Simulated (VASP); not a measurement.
# Si3Sn (R3m) in VASP: G0W0 quasiparticle levels with PBE

Aim: the G0W0 quasiparticle levels of Si3Sn with PBE.

Everything below comes from runs of VASP 6.6.1. Logs are shortened: lines on timing, memory, paths and dates and some standing lists are left out, and cuts for length are marked.

## Step 1: The cell of the first run

Symmetry: R3m, No. 160, trigonal system. Conventional cell: a = 4.048 Å, b = 4.048 Å, c = 19.901 Å, α = 90.00°, β = 90.00°, γ = 120.00°. Si (site symmetry 3m) has 3 Si at 2.44 Å and 1 Sn at 2.60 Å within 3.2 Å. Within 3.1 Å of Si (site symmetry 3m) lie 1 Si at 2.35 Å and 3 Sn at 2.53 Å. Within 3.1 Å of Si (site symmetry 3m) lie 4 Si at 2.35 to 2.44 Å. Sn (site symmetry 3m) has 4 Si at 2.53 to 2.60 Å within 3.3 Å.

## Step 2: G0W0 quasiparticle levels, PBE

POSCAR

```
Si3Sn
1.0
    2.0239181897      1.1685097116      6.6336726298
   -2.0239181897      1.1685097116      6.6336726298
    0.0000000000     -2.3370194233      6.6336726298
Si Sn
3 1
Direct
    1.0061337069      0.0061337069      0.0061337069
    0.4931881578      0.4931881578      0.4931881578
    0.3753444186      0.3753444186      0.3753444186
    0.8753337166      0.8753337166      0.8753337166
```

INCAR.step1

```
SYSTEM = Si3Sn
  PREC = Accurate
  ENCUT = 500
  EDIFF = 1E-8
  ISMEAR = 0
  SIGMA = 0.01
  LREAL = .False.
  LASPH = .True.
  NELM = 60
  ALGO = Normal
  LWAVE = .True.
  LCHARG = .False.
  GGA = PE
```

INCAR.step2

```
SYSTEM = Si3Sn
  PREC = Accurate
  ENCUT = 500
  EDIFF = 1E-8
  ISMEAR = 0
  SIGMA = 0.01
  LREAL = .False.
  LASPH = .True.
  NELM = 1
  ALGO = Exact
  LWAVE = .True.
  LCHARG = .False.
  GGA = PE
  NBANDS = 226
  LOPTICS = .True.
  ISTART = 1
```

INCAR.step3

```
SYSTEM = Si3Sn
  PREC = Accurate
  ENCUT = 500
  EDIFF = 1E-8
  ISMEAR = 0
  SIGMA = 0.01
  LREAL = .False.
  LASPH = .True.
  ALGO = EVGW0
  LWAVE = .False.
  LCHARG = .False.
  GGA = PE
  NELMGW = 1
  NBANDS = 226
  ENCUTGW = 100.0
  NOMEGA = 96
  PRECFOCK = Fast
  ISTART = 1
  NBANDSGW = 21
  OMEGAMAX = 20
```

KPOINTS

```
Automatic mesh
0
Gamma
  4 4 4
  0 0 0
```

Potentials or basis: VASP PAW PBE potentials, release 64 (Si_GW, Sn_d_GW).

Launch:

```console
cat potpaw_PBE.64/Si_GW/POTCAR potpaw_PBE.64/Sn_d_GW/POTCAR > POTCAR
cp INCAR.step1 INCAR
mpirun -np 1 vasp_std > vasp.out
cp INCAR.step2 INCAR
mpirun -np 1 vasp_std > vasp.out
cp INCAR.step3 INCAR
mpirun -np 1 vasp_std > vasp.out
```

OUTCAR:

```text
SYSTEM = Si3Sn
   PREC = Accurate
   ENCUT = 500
   EDIFF = 1E-8
   ISMEAR = 0
   LREAL = .False.
   LASPH = .True.
   GGA = PE
   NELMGW = 1
   ENCUTGW = 100.0
   PRECFOCK = Fast
   ISTART = 1

 ion  position               nearest neighbor table
   1  0.006  0.006  0.006-   3 2.44   3 2.44   3 2.44   4 2.60
   2  0.493  0.493  0.493-   3 2.35   4 2.53   4 2.53   4 2.53
   3  0.375  0.375  0.375-   2 2.35   1 2.44   1 2.44   1 2.44
   4  0.875  0.875  0.875-   2 2.53   2 2.53   2 2.53   1 2.60

  LATTYP: Found a trigonal (rhomboedric) cell.
 ALAT       =     7.0332974019
 COS(alpha) =     0.8343856597

  Lattice vectors:

 A1 = (   2.0239181897,   1.1685097116,   6.6336726298)
 A2 = (  -2.0239181897,   1.1685097116,   6.6336726298)
 A3 = (   0.0000000000,  -2.3370194233,   6.6336726298)

Analysis of symmetry for initial positions (statically):
=====================================================================
 Subroutine PRICEL returns:
 Original cell was already a primitive cell.

 Routine SETGRP: Setting up the symmetry group for a
 trigonal (rhombohedral) supercell.

 Subroutine GETGRP returns: Found  6 space group operations
 (whereof  6 operations were pure point group operations)
 out of a pool of 12 trial point group operations.

The static configuration has the point symmetry C_3v.

Analysis of symmetry for dynamics (positions and initial velocities):
=====================================================================
 Subroutine PRICEL returns:
 Original cell was already a primitive cell.

 Routine SETGRP: Setting up the symmetry group for a
 trigonal (rhombohedral) supercell.

 Subroutine GETGRP returns: Found  6 space group operations
 (whereof  6 operations were pure point group operations)
 out of a pool of 12 trial point group operations.

The dynamic configuration has the point symmetry C_3v.

 Subroutine INISYM returns: Found  6 space group operations
 (whereof  6 operations are pure point group operations),
 and found     1 'primitive' translations

----------------------------------------------------------------------------------------

                                     Primitive cell

  volume of cell :      94.1305

  direct lattice vectors                    reciprocal lattice vectors
     2.023918190  1.168509712  6.633672630     0.247045559  0.142631820  0.050248686
    -2.023918190  1.168509712  6.633672630    -0.247045559  0.142631820  0.050248686
     0.000000000 -2.337019423  6.633672630     0.000000000 -0.285263640  0.050248686

  length of vectors
     7.033297402  7.033297402  7.033297402     0.289655441  0.289655441  0.289655441

  position of ions in fractional coordinates (direct lattice)
     0.006133707  0.006133707  0.006133707
     0.493188158  0.493188158  0.493188158
     0.375344419  0.375344419  0.375344419
     0.875333717  0.875333717  0.875333717

  ion indices of the primitive-cell ions
   primitive index   ion index
                 1           1
                 2           2
                 3           3
                 4           4

----------------------------------------------------------------------------------------

 KPOINTS: Automatic mesh

Automatic generation of k-mesh.
 Grid dimensions read from file:
 generate k-points for:    4    4    4

 Generating k-lattice:

  Cartesian coordinates                     Fractional coordinates (reciprocal lattice)
     0.061761390  0.035657955  0.012562172     0.250000000  0.000000000  0.000000000
    -0.061761390  0.035657955  0.012562172     0.000000000  0.250000000  0.000000000
     0.000000000 -0.071315910  0.012562172     0.000000000  0.000000000  0.250000000

  Length of vectors
     0.072413860  0.072413860  0.072413860

  Shift w.r.t. Gamma in fractional coordinates (k-lattice)
     0.000000000  0.000000000  0.000000000

 Subroutine IBZKPT returns following result:
 ===========================================

 Found     13 irreducible k-points:

 Following reciprocal coordinates:
            Coordinates               Weight
  0.000000  0.000000  0.000000      1.000000
  0.250000  0.000000  0.000000      6.000000
  0.500000  0.000000  0.000000      3.000000
  0.250000  0.250000  0.000000      6.000000
  0.500000  0.250000  0.000000     12.000000
 -0.250000  0.250000  0.000000      6.000000
  0.500000  0.500000  0.000000      3.000000
  0.250000  0.250000  0.250000      2.000000
  0.500000  0.250000  0.250000      6.000000
 -0.250000  0.250000  0.250000      6.000000
  0.500000  0.500000  0.250000      6.000000
 -0.250000  0.500000  0.250000      6.000000
  0.500000  0.500000  0.500000      1.000000
   k-points           NKPTS =     13   k-points in BZ     NKDIM =     64   number of bands    NBANDS=    226
   number of dos      NEDOS =    301   number of ions     NIONS =      4
   total plane-waves  NPLWV = 157464
   dimension x,y,z NGX =    54 NGY =   54 NGZ =   54
   dimension x,y,z NGXF=   108 NGYF=  108 NGZF=  108
   ions per type =               3   1
   NGX,Y,Z   is equivalent  to a cutoff of  12.76, 12.76, 12.76 a.u.
   NGXF,Y,Z  is equivalent  to a cutoff of  25.53, 25.53, 25.53 a.u.
 SYSTEM =  Si3Sn
   PREC   = accura    normal or accurate (medium, high low for compatibility)
   ISTART =      1    job   : 0-new  1-cont  2-samecut
   ICHARG =      0    charge: 1-file 2-atom 10-const
   ISPIN  =      1    spin polarized calculation?
   LNONCOLLINEAR =      F non collinear calculations
   LSORBIT =      F    spin-orbit coupling
   LASPH  =      T    aspherical Exc in radial PAW
   ENCUT  =  500.0 eV  36.75 Ry    6.06 a.u.  12.82 12.82 12.82*2*pi/ulx,y,z
   NELM   =     60;   NELMIN=  2; NELMDL=  0     # of ELM steps
   EDIFF  = 0.1E-07   stopping-criterion for ELM
   LREAL  =      F    real-space projection
   EDIFFG = 0.1E-06   stopping-criterion for IOM
   NSW    =      0    number of steps for IOM
   IBRION =     -1    ionic relax: 0-MD 1-quasi-New 2-CG
   NFREE  =      0    steps in history (QN), initial steepest desc. (CG)
   ISIF   =      0    stress and relaxation
   ISYM   =      3    0-nonsym 1-usesym 2-fastsym
   POTIM  = 0.5000    time-step for ionic-motion
   TEBEG  =    0.0;   TEEND  =   0.0 temperature during run
   PSTRESS=    0.0 pullay stress
   NELECT =      26.0000    total number of electrons
   NUPDOWN=      -1.0000    fix difference up-down
   EMIN   =  10.00;   EMAX   =-10.00  energy-range for DOS
   EFERMI =   0.00;   METHOD = LEGACY
   ISMEAR =     0;   SIGMA  =   0.01  broadening in eV -4-tet -1-fermi 0-gaus
   EFERMI_NEDOS =   21; number of points for ismear=-14 and -15
   IALGO  =     38    algorithm
   IMIX   =      4    mixing-type and parameters
     AMIX     =   0.40;   BMIX     =  1.00
     AMIX_MAG =   1.60;   BMIX_MAG =  1.00
  volume/ion in A,a.u.               =      23.53       158.81
  Fermi-wavevector in a.u.,A,eV,Ry     =   1.066160  2.014750 15.465706  1.136697
  Thomas-Fermi vector in A             =   2.201735
   LORBIT       =      0    0 simple, 1 ext, 2 COOP (PROOUT), +10 PAW based schemes
   GGA     = PE    functional components
   LHFCALC =     T    Hartree Fock is set to
   PRECFOCK=fast      Normal, Fast or Accurate (Low or Medium for compatibility)
   ENCUT4O =  -1.0   cutoff for four orbital integrals eV
   NKREDX  =     1    reduce k-point grid by
   NKREDY  =     1    reduce k-point grid by
   NKREDZ  =     1    reduce k-point grid by
   AEXX    =    1.0000 exact exchange contribution
   HFSCREEN=    0.0000 screening length (either q_TF or 0.3 A-1)
   HFSCREENC=   0.0000 screening length for correlation (either q_TF or 0.3 A-1)
   ENCUTFOCK=  -1.0 apply spherical cutoff to Coloumb kernel
   IVDW    =     0    specifies the selected vdW correction
   LEPSILON=     F    determine dielectric tensor
   LRPA    =     F    only Hartree local field effects (RPA)
   LRPAFORCE           =     F    calculate RPA forces
   ENCUTGW             = 100.0    cutoff for response function in eV
   ENCUTGWSOFT         =  80.0    soft cutoff for Coulomb kernel in GW response function in eV
   ENCUTLF             =  -1.0    cutoff for local field effects
   NELMGW              =     1    number of iterations in solving QP/BSE equation
   NELMHF              =     1    number of iterations in the inner HF iteration
   NKREDLFX            =     1    NKREDLFY  =   1   NKREDLFZ  =   1
 non-spin polarized calculation
 Gauss-broadening in eV      SIGMA  =   0.01
  energy-cutoff  :      500.00
  volume of cell :       94.13
 maximum number of plane-waves:      2437
 NGX is ok and might be reduce to    54
  NGX = 28; NGY = 28; NGZ = 28
   NGX = 25   NGY = 25   NGZ = 25
 maximum number of plane-waves:       221
 NGX is ok and might be reduce to    28

 QP shifts <psi_nk| G(iteration)W_0 |psi_nk>: iteration 1
 for sc-GW calculations column KS-energies equals QP-energies in previous step
 and V_xc(KS)=  KS-energies - (<T + V_ion + V_H > + <T+V_H+V_ion>^1  + <V_x>^1)

 k-point   1 :       0.0000    0.0000    0.0000
  band No.  KS-energies  QP-energies   sigma(KS)   V_xc(KS)     V^pw_x(r,r')   Z            occupation Imag(sigma)

      1     -16.1989     -18.4792     -20.7516     -17.4803     -27.0259       0.6971       2.0000       0.3386
      2     -16.1943     -18.4983     -20.7994     -17.4979     -27.0674       0.6978       2.0000       0.3431
      3     -16.1943     -18.4983     -20.7994     -17.4979     -27.0674       0.6978       2.0000       0.3431
      4     -16.1378     -18.4187     -20.7887     -17.5087     -27.0320       0.6954       2.0000       0.2886
      5     -16.1378     -18.4187     -20.7887     -17.5087     -27.0320       0.6954       2.0000       0.2886
      6      -6.6435      -6.9817     -10.9430     -10.4202     -17.1162       0.6468       2.0000       0.9810
[... 13 lines left out ...]
     20       8.3588       8.4625      -9.5438      -9.6817      -5.1682       0.7521       0.0000      -0.0861
     21      11.6224      11.4688      -8.1617      -7.9599      -2.8315       0.7609       0.0000      -0.2458

 k-point   2 :       0.2500    0.0000    0.0000
  band No.  KS-energies  QP-energies   sigma(KS)   V_xc(KS)     V^pw_x(r,r')   Z            occupation Imag(sigma)

      1     -16.2047     -18.4925     -20.7662     -17.4824     -27.0500       0.6967       2.0000       0.3486
      2     -16.1852     -18.4901     -20.7995     -17.5040     -27.0594       0.6994       2.0000       0.3386
      3     -16.1852     -18.4901     -20.7995     -17.5040     -27.0594       0.6994       2.0000       0.3386
      4     -16.1418     -18.4151     -20.7792     -17.5017     -27.0265       0.6936       2.0000       0.2910
      5     -16.1326     -18.4186     -20.7979     -17.5130     -27.0389       0.6959       2.0000       0.2912
      6      -5.9695      -6.3181     -11.0245     -10.4892     -16.8939       0.6512       2.0000       0.8985
[... 13 lines left out ...]
     20      10.1817      10.3169      -9.8567     -10.0400      -4.8281       0.7377       0.0000      -0.1630
     21      11.0434      11.1542      -9.7778      -9.9292      -4.3814       0.7316       0.0000      -0.2134

 k-point   3 :       0.5000    0.0000    0.0000
  band No.  KS-energies  QP-energies   sigma(KS)   V_xc(KS)     V^pw_x(r,r')   Z            occupation Imag(sigma)

      1     -16.2123     -18.4925     -20.7448     -17.4729     -27.0429       0.6969       2.0000       0.3544
      2     -16.1776     -18.4890     -20.8075     -17.5101     -27.0599       0.7010       2.0000       0.3340
      3     -16.1776     -18.4890     -20.8075     -17.5101     -27.0599       0.7010       2.0000       0.3340
      4     -16.1440     -18.4157     -20.7761     -17.4997     -27.0267       0.6934       2.0000       0.2946
      5     -16.1244     -18.4249     -20.8173     -17.5242     -27.0535       0.6986       2.0000       0.2948
      6      -4.3581      -4.6768     -11.1366     -10.6653     -16.4078       0.6764       2.0000       0.7180
[... 13 lines left out ...]
     20      10.3670      10.4829     -10.0311     -10.1876      -4.9682       0.7406       0.0000      -0.1740
     21      10.9099      11.0234      -9.8920     -10.0458      -4.7085       0.7383       0.0000      -0.2021
[... 204 lines left out ...]
      1     -16.2038     -18.4898     -20.7619     -17.4849     -27.0550       0.6976       2.0000       0.3534
      2     -16.1846     -18.5004     -20.8070     -17.5053     -27.0609       0.7014       2.0000       0.3389
      3     -16.1764     -18.4894     -20.8020     -17.5091     -27.0537       0.7024       2.0000       0.3338
      4     -16.1412     -18.4185     -20.7777     -17.5006     -27.0269       0.6949       2.0000       0.2928
      5     -16.1298     -18.4265     -20.8048     -17.5167     -27.0448       0.6985       2.0000       0.2943
      6      -4.3709      -4.6889     -11.1289     -10.6577     -16.4030       0.6748       2.0000       0.7196
[... 13 lines left out ...]
     20      10.7616      10.8864      -9.8991     -10.0683      -4.7326       0.7380       0.0000      -0.1852
     21      10.8598      10.9429      -9.8450      -9.9562      -4.8625       0.7466       0.0000      -0.1722

 k-point  13 :       0.5000    0.5000    0.5000
  band No.  KS-energies  QP-energies   sigma(KS)   V_xc(KS)     V^pw_x(r,r')   Z            occupation Imag(sigma)

      1     -16.1987     -18.4815     -20.7514     -17.4808     -27.0251       0.6980       2.0000       0.3401
      2     -16.1943     -18.5010     -20.7991     -17.4979     -27.0667       0.6987       2.0000       0.3433
      3     -16.1943     -18.5010     -20.7991     -17.4979     -27.0667       0.6987       2.0000       0.3433
      4     -16.1378     -18.4211     -20.7882     -17.5087     -27.0311       0.6962       2.0000       0.2890
      5     -16.1378     -18.4211     -20.7882     -17.5087     -27.0311       0.6962       2.0000       0.2890
      6      -6.0528      -6.3667     -10.8974     -10.4149     -16.9136       0.6506       2.0000       0.9403
[... 13 lines left out ...]
     20       9.9256      10.0927     -10.4030     -10.6317      -5.3155       0.7306       0.0000      -0.1560
     21      11.5178      11.6607     -10.2444     -10.4381      -4.8360       0.7377       0.0000      -0.2388
```

Run time: 65 min. Hardware: 1 thread of Intel Xeon Platinum 8488C (Sapphire Rapids), shared host; peak memory 1.9 GiB.

What came out:

```
Quasiparticle gap                                   : 0.61 eV
Least direct quasiparticle gap                      : 0.87 eV
Band gap of the starting levels on the mesh         : 0.21 eV
Least direct gap of the starting levels on the mesh : 0.35 eV
```

Caveat: the k points lie up to 0.45 Å⁻¹ apart; bands, screening cutoff and mesh are small and nothing is extrapolated, so the quasiparticle values aren't converged; spin-orbit coupling is left out, which moves the levels of the heavy elements.
